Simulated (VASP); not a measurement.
Method: vdW-DF2, VASP's PBE PAW potentials (set 64) (plane waves; VASP).

Input for VASP

File KPOINTS:
```
Automatic mesh
0
G
  8 8 8
0 0 0
```

**INCAR**
```
ISMEAR = 0
LMAXMIX = 6   # l cut-off of mixed one-centre charges
SIGMA = 0.05
EDIFF = 1E-6   # SCF stop (eV)
ZAB_VDW = -1.8867
ENCUT = 520
LUSE_VDW = .True.
LWAVE = .False.
IBRION = 2   # conjugate gradients
ISIF = 3
LASPH = .True.
LREAL = .False.
PREC = Accurate
GGA = ML
LCHARG = .False.
ALGO = Normal
SYSTEM = EuO
NELM = 100   # most electronic steps
AGGAC = 0.0
NSW = 60
EDIFFG = -0.01   # ionic stop
```

File POSCAR:
```
EuO
1.0
  0.0000000000   2.5700000000   2.5700000000
  2.5700000000   0.0000000000   2.5700000000
  2.5700000000   2.5700000000   0.0000000000
Eu O
1 1
direct
  0.0000000000   0.0000000000   0.0000000000
  0.5000000000   0.5000000000   0.5000000000
```

POTCAR, in this order: Eu_2 O (PBE.64 set). Program: vasp_std.

The resulting files:

**OSZICAR**
```
       N       E                     dE             d eps       ncg     rms          rms(c)
DAV:   1     0.109083241419E+03    0.10908E+03   -0.63695E+03   654   0.121E+03
DAV:   2    -0.139246160552E+01   -0.11048E+03   -0.10392E+03   989   0.348E+02
DAV:   3    -0.117376354739E+02   -0.10345E+02   -0.10237E+02   993   0.102E+02
DAV:   4    -0.118943745235E+02   -0.15674E+00   -0.15632E+00  1011   0.112E+01
DAV:   5    -0.118962404877E+02   -0.18660E-02   -0.18656E-02   980   0.104E+00    0.138E+01
DAV:   6    -0.932828480392E+01    0.25680E+01   -0.19573E+01  1000   0.335E+01    0.145E+01
DAV:   7    -0.916487226425E+01    0.16341E+00   -0.97192E-01   988   0.880E+00    0.839E+00
DAV:   8    -0.915841211295E+01    0.64602E-02   -0.15974E-01   954   0.525E+00    0.730E-01
DAV:   9    -0.915759396604E+01    0.81815E-03   -0.30110E-03   886   0.641E-01    0.173E-01
DAV:  10    -0.915794589812E+01   -0.35193E-03   -0.11421E-03   931   0.458E-01    0.116E-01
DAV:  11    -0.915795350949E+01   -0.76114E-05   -0.11503E-04   963   0.135E-01    0.227E-02
DAV:  12    -0.915795953988E+01   -0.60304E-05   -0.13265E-05   713   0.513E-02    0.374E-03
DAV:  13    -0.915795999911E+01   -0.45924E-06   -0.10581E-06   758   0.132E-02
   1 F= -.91579600E+01 E0= -.91579600E+01  d E =-.915796E+01
       N       E                     dE             d eps       ncg     rms          rms(c)
DAV:   1    -0.936012526379E+01   -0.20217E+00   -0.36492E+00   862   0.204E+01    0.437E+00
DAV:   2    -0.920735590113E+01    0.15277E+00   -0.12635E+00   924   0.846E+00    0.104E+00
DAV:   3    -0.917493349322E+01    0.32422E-01   -0.13072E-01   998   0.392E+00    0.731E-01
DAV:   4    -0.916628441780E+01    0.86491E-02   -0.22033E-02   971   0.220E+00    0.366E-01
DAV:   5    -0.916624501589E+01    0.39402E-04   -0.26958E-03   966   0.497E-01    0.669E-02
DAV:   6    -0.916621281233E+01    0.32204E-04   -0.31402E-04  1056   0.189E-01    0.130E-02
DAV:   7    -0.916621542843E+01   -0.26161E-05   -0.11629E-05   891   0.377E-02    0.570E-03
DAV:   8    -0.916621460788E+01    0.82056E-06   -0.72013E-07   385   0.127E-02
   2 F= -.91662146E+01 E0= -.91662146E+01  d E =-.825461E-02
       N       E                     dE             d eps       ncg     rms          rms(c)
DAV:   1    -0.918956346159E+01   -0.23348E-01   -0.38608E-01   874   0.656E+00    0.141E+00
DAV:   2    -0.917316477645E+01    0.16399E-01   -0.13148E-01   937   0.276E+00    0.331E-01
DAV:   3    -0.916991355229E+01    0.32512E-02   -0.14313E-02   976   0.128E+00    0.259E-01
DAV:   4    -0.916895014621E+01    0.96341E-03   -0.24097E-03   957   0.686E-01    0.109E-01
DAV:   5    -0.916893694614E+01    0.13200E-04   -0.10666E-04   788   0.106E-01    0.300E-02
DAV:   6    -0.916893416374E+01    0.27824E-05   -0.68056E-06   959   0.343E-02    0.384E-03
DAV:   7    -0.916893418599E+01   -0.22244E-07   -0.43371E-07   358   0.639E-03
   3 F= -.91689342E+01 E0= -.91689342E+01  d E =-.109742E-01
```

File OUTCAR:
```
------------------------ aborting loop because EDIFF is reached ----------------------------------------
  FORCE on cell =-STRESS in cart. coord.  units (eV):
  Direction    XX          YY          ZZ          XY          YZ          ZX
  --------------------------------------------------------------------------------------
  Total       -0.0000914     -0.0000914     -0.0000914     -0.0000000     -0.0000000     -0.0000000
  in kB       -0.0044564     -0.0044564     -0.0044564     -0.0000000     -0.0000000     -0.0000000
  external PRESSURE =      -0.0044564 kB  Pullay stress =       0.0000000 kB
  volume of cell :       32.86
      direct lattice vectors                 reciprocal lattice vectors
    -0.000000000  2.542251933  2.542251933    -0.196676023  0.196676023  0.196676023
     2.542251933  0.000000000  2.542251933     0.196676023 -0.196676023  0.196676023
     2.542251933  2.542251933 -0.000000000     0.196676023  0.196676023 -0.196676023
  FREE ENERGIE OF THE ION-ELECTRON SYSTEM (eV)
  ---------------------------------------------------
  free  energy   TOTEN  =        -9.1689341860 eV

  energy  without entropy=       -9.1689341860  energy(sigma->0) =       -9.16893419

 reached required accuracy - stopping structural energy minimisation
```
(Selected blocks of OUTCAR.)

CONTCAR:
```
EuO
   1.00000000000000
    -0.0000000000000000    2.5422519330461584    2.5422519330461584
     2.5422519330461584    0.0000000000000000    2.5422519330461584
     2.5422519330461584    2.5422519330461584   -0.0000000000000000
  Eu              O
     1     1
Direct
     0.0000000000000000    0.0000000000000000    0.0000000000000000
     0.5000000000000000    0.5000000000000000    0.5000000000000000
```

The 4f electrons are frozen in the core of the lanthanide potential, so 4f levels, which can set the real gap, and their magnetism are missing. Energy and stress use the plane-wave basis of the starting cell.

The compound is EuO in the rock salt structure. This run relaxes it. Symmetry was kept, so distortions that lower it aren't found.
